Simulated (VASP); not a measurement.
Here is the system:

```
CELL_PARAMETERS angstrom
      1.98900    -3.44506     0.00000
      1.98900     3.44506     0.00000
      0.00000     0.00000     5.43794
ATOMIC_POSITIONS crystal
  Mn 0.00000 0.00000 0.50000
  Mn 0.00000 0.00000 0.00000
  Sb 0.32705 0.66038 0.25000
  Sb 0.66667 0.33333 0.75000
```
Starting moments (μB, in the order of the record's atoms Mn Mn Sb Sb): 2.8 2.8 -0.1 -0.1.

Method: PBEsol GGA, VASP's PBE PAW potentials (set 64) (plane waves; VASP 6.6.1). Numerical set-up: 480 eV cut-off, 8×8×6 Γ-centred mesh, first-order Methfessel-Paxton smearing of 0.10 eV, potentials Mn_pv Sb.

Question: Which forces act on the atoms, in eV/Å?

Answer: 
```
atom      Fx      Fy      Fz
----  ------  ------  ------
Mn1   -0.094  -0.003   0.003
Mn2   -0.094  -0.003  -0.003
Sb3    0.207   0.006   0.000
Sb4   -0.019   0.000   0.000
```

Question: Give the stress tensor in GPa (positive for a compressed cell).

Answer: 
```
0.29  0.40  0.00
0.40  0.28  0.00
0.00  0.00  0.36
```
The pressure is its mean diagonal, 0.31 GPa.

The compound is MnSb in the NiAs type structure. This cell was strained or had an atom moved on purpose.
